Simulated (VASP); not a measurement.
All values below come from PBE GGA, VASP's PBE PAW potentials (set 64) (plane waves; VASP).

The input files of a VASP run:

POSCAR:
```
MgS
2.58050
  0.0000000000   1.0000000000   1.0000000000
  1.0000000000   0.0000000000   1.0000000000
  1.0000000000   1.0000000000   0.0000000000
Mg S
1 1
Cart
  0.0090890000   0.0295940000  -0.0012250000
  0.9909110000   0.9704060000   1.0012250000
```

INCAR:
```
! general
SYSTEM  =  MgS
PREC    =  Accurate
ENCUT   =  300
LREAL   =  .False.
LASPH   =  .True.

! electronic loop
EDIFF   =  1E-6
NELM    =  100
ALGO    =  Normal

! smearing
ISMEAR  =  -1
SIGMA   =  0.01

! functional
GGA     =  PE

! ions
ISIF    =  2

! output
LWAVE   =  .False.
LCHARG  =  .False.
```

File KPOINTS:
```
Regular mesh
0
gamma
  9 9 9
```

POTCAR, in this order: Mg S (PBE.64 set). Program: vasp_std.

Question: What does the run give for the energy per atom (σ→0), pressure, largest force?

Answer: 
```yaml
energy per atom (σ→0): -4223 meV/atom
pressure: 36.6 kbar
largest_force: 0.02221 Ry/bohr
```

File OSZICAR:
```
...
DAV:   6    -0.848776780597E+01    0.36459E+00   -0.92050E-01  5944   0.481E+00    0.362E+00
DAV:   7    -0.844615970888E+01    0.41608E-01   -0.24604E-01  7592   0.266E+00    0.238E+00
DAV:   8    -0.844643325000E+01   -0.27354E-03   -0.12791E-02  6584   0.940E-01    0.885E-01
DAV:   9    -0.844627209566E+01    0.16115E-03   -0.52600E-04  6928   0.184E-01    0.240E-01
DAV:  10    -0.844631388952E+01   -0.41794E-04   -0.14306E-04  8720   0.804E-02    0.286E-02
DAV:  11    -0.844630947419E+01    0.44153E-05   -0.21334E-05  6704   0.238E-02    0.621E-03
DAV:  12    -0.844630953628E+01   -0.62098E-07   -0.43528E-07  3304   0.549E-03
   1 F= -.84463095E+01 E0= -.84463095E+01  d E =-.151673E-11
```

The structure is a typed MgS crystal (Fm-3m). The cell was not relaxed at this level, atoms are displaced from their ideal sites.
